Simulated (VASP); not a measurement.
Method: PBE GGA, VASP's PBE PAW potentials (set 64) (plane waves; VASP).

A VASP calculation is set up with these files.

POSCAR:
```
CuZn
1
    2.9500000000     0.0000000000     0.0000000000
    0.0000000000     2.9500000000     0.0000000000
    0.0000000000     0.0000000000     2.9500000000
Zn Cu
1 1
Direct
  0.5000000000   0.5000000000   0.5000000000
  0.0000000000   0.0000000000   0.0000000000
```

File KPOINTS:
```
kpoints
0
gamma
 11 11 11
0 0 0
```

**INCAR**
```
SYSTEM  =  CuZn
PREC  =  Accurate; ENCUT  =  400; LREAL  =  .FALSE.
LASPH  =  .TRUE.; NELECT  =  22.9
EDIFF  =  1E-6; NELM  =  100; ALGO  =  Normal
LMAXMIX  =  4
ISMEAR  =  0; SIGMA  =  0.05
GGA  =  PE
ISIF  =  2
LWAVE  =  .FALSE.; LCHARG  =  .FALSE.
```

POTCAR, in this order: Zn Cu (PBE.64 set). Program: vasp_std.

Output of the run:

OUTCAR:
```
 ion  position               nearest neighbor table
   1  0.500  0.500  0.500-   2 2.55   2 2.55   2 2.55   2 2.55   2 2.55   2 2.55   2 2.55   2 2.55
  LATTYP: Found a simple cubic cell.
 ALAT       =     2.9500000000
 Subroutine PRICEL returns:
 Original cell was already a primitive cell.
 Subroutine GETGRP returns: Found 48 space group operations
The static configuration has the point symmetry O_h .
The dynamic configuration has the point symmetry O_h .
 Subroutine INISYM returns: Found 48 space group operations
 Subroutine IBZKPT returns following result:
 Found     56 irreducible k-points:

 Following reciprocal coordinates:
            Coordinates               Weight
  0.000000  0.000000  0.000000      1.000000
  0.090909  0.000000  0.000000      6.000000
  0.181818  0.000000  0.000000      6.000000
  0.272727  0.000000  0.000000      6.000000
  0.363636  0.000000  0.000000      6.000000
  0.454545  0.000000  0.000000      6.000000
  0.090909  0.090909  0.000000     12.000000
  0.181818  0.090909  0.000000     24.000000
  0.272727  0.090909  0.000000     24.000000
  0.363636  0.090909  0.000000     24.000000
...
```

OSZICAR:
```
       N       E                     dE             d eps       ncg     rms          rms(c)
DAV:   1     0.990624267043E+02    0.99062E+02   -0.99309E+03  1744   0.211E+03
DAV:   2    -0.419128564718E+01   -0.10325E+03   -0.10040E+03  1694   0.303E+02
DAV:   3    -0.671423399633E+01   -0.25229E+01   -0.25155E+01  2058   0.644E+01
DAV:   4    -0.673015824196E+01   -0.15924E-01   -0.15923E-01  1911   0.454E+00
DAV:   5    -0.673040016120E+01   -0.24192E-03   -0.24191E-03  2232   0.591E-01    0.977E+00
DAV:   6    -0.664354208108E+01    0.86858E-01   -0.19079E+01  1817   0.114E+02    0.657E+00
DAV:   7    -0.555055340796E+01    0.10930E+01   -0.42465E+00  1806   0.117E+02    0.218E+00
DAV:   8    -0.555749856888E+01   -0.69452E-02   -0.25114E-01  2296   0.757E+00    0.129E+00
DAV:   9    -0.554814685694E+01    0.93517E-02   -0.22306E-02  2050   0.385E+00    0.515E-02
DAV:  10    -0.554816034012E+01   -0.13483E-04   -0.47000E-04  2352   0.340E-01    0.257E-02
DAV:  11    -0.554816308126E+01   -0.27411E-05   -0.22757E-05  2426   0.126E-01    0.140E-02
DAV:  12    -0.554816183949E+01    0.12418E-05   -0.25045E-06  1396   0.556E-02    0.184E-03
DAV:  13    -0.554816176471E+01    0.74776E-07   -0.60043E-07  1148   0.197E-02
   1 F= -.55481618E+01 E0= -.55472792E+01  d E =-.176519E-02
```

### OUTCAR
```
------------------------ aborting loop because EDIFF is reached ----------------------------------------
  FORCE on cell =-STRESS in cart. coord.  units (eV):
  Direction    XX          YY          ZZ          XY          YZ          ZX
  --------------------------------------------------------------------------------------
  Total       -0.7275991     -0.7275991     -0.7275991      0.0000000      0.0000000     -0.0000000
  in kB      -45.4084522    -45.4084522    -45.4084522      0.0000000      0.0000000     -0.0000000
  external PRESSURE =     -45.4084522 kB  Pullay stress =       0.0000000 kB
  volume of cell :       25.67
      direct lattice vectors                 reciprocal lattice vectors
     2.950000000  0.000000000  0.000000000     0.338983051  0.000000000  0.000000000
     0.000000000  2.950000000  0.000000000     0.000000000  0.338983051  0.000000000
     0.000000000  0.000000000  2.950000000     0.000000000  0.000000000  0.338983051
 POSITION                                       TOTAL-FORCE (eV/Angst)
 -----------------------------------------------------------------------------------
      1.47500      1.47500      1.47500         0.000000      0.000000      0.000000
      0.00000      0.00000      0.00000         0.000000      0.000000      0.000000
 -----------------------------------------------------------------------------------
    total drift:                               -0.000000      0.000000      0.000000
  FREE ENERGIE OF THE ION-ELECTRON SYSTEM (eV)
  ---------------------------------------------------
  free  energy   TOTEN  =        -5.5481617647 eV

  energy  without entropy=       -5.5463965761  energy(sigma->0) =       -5.54727917
```
(Selected blocks of OUTCAR.)

OUTCAR:
```
 val. band max:        5.2693149789   @ k =   0.3636   0.1818   0.1818

 cond. band min:       5.3113166536   @ k =   0.3636   0.2727   0.0909


 Fermi energy:         5.2973617690

 k-point     1 :       0.0000    0.0000    0.0000
  band No.  band energies     occupation
      1      -4.7603      2.00000
      2      -2.3203      2.00000
      3      -2.3203      2.00000
      4      -1.6372      2.00000
      5      -1.6372      2.00000
      6      -1.6372      2.00000
      7       1.9056      2.00000
      8       1.9056      2.00000
      9       2.7342      2.00000
     10       2.7342      2.00000
     11       2.7342      2.00000
     12      11.7479      0.00000
     13      11.7479      0.00000
     14      11.7479      0.00000
     15      16.7550      0.00000

 k-point     2 :       0.0909    0.0000    0.0000
  band No.  band energies     occupation
      1      -4.6113      2.00000
      2      -2.3034      2.00000
      3      -2.2884      2.00000
      4      -1.6501      2.00000
      5      -1.6501      2.00000
      6      -1.6308      2.00000
      7       1.8972      2.00000
      8       1.9195      2.00000
      9       2.6857      2.00000
     10       2.6857      2.00000
     11       2.7286      2.00000
     12      10.4228      0.00000
     13      11.9732      0.00000
     14      11.9732      0.00000
     15      16.8353      0.00000

 k-point     3 :       0.1818    0.0000    0.0000
  band No.  band energies     occupation
      1      -4.1731      2.00000
      2      -2.2576      2.00000
      3      -2.1963      2.00000
      4      -1.6846      2.00000
      5      -1.6846      2.00000
      6      -1.6135      2.00000
      7       1.8741      2.00000
      8       1.9429      2.00000
      9       2.5614      2.00000
     10       2.5614      2.00000
     11       2.7134      2.00000
     12       8.1410      0.00000
     13      12.6256      0.00000
     14      12.6256      0.00000
     15      17.0796      0.00000
...
```

The cell is charged (+0.1 e), with a uniform compensating background, so its total energy and pressure can't be compared directly with those of the neutral cell.

The compound is CuZn in the CsCl type structure. The cell was not relaxed at this level. The run is one of a series of settings (ISMEAR = 0, NELECT = 22.9, SIGMA = 0.05 against the base run), some of them coarse on purpose. The electron count is fractional (22.9) and the run is not spin-polarised, so the bands can't all be full or empty, which forces a metal.
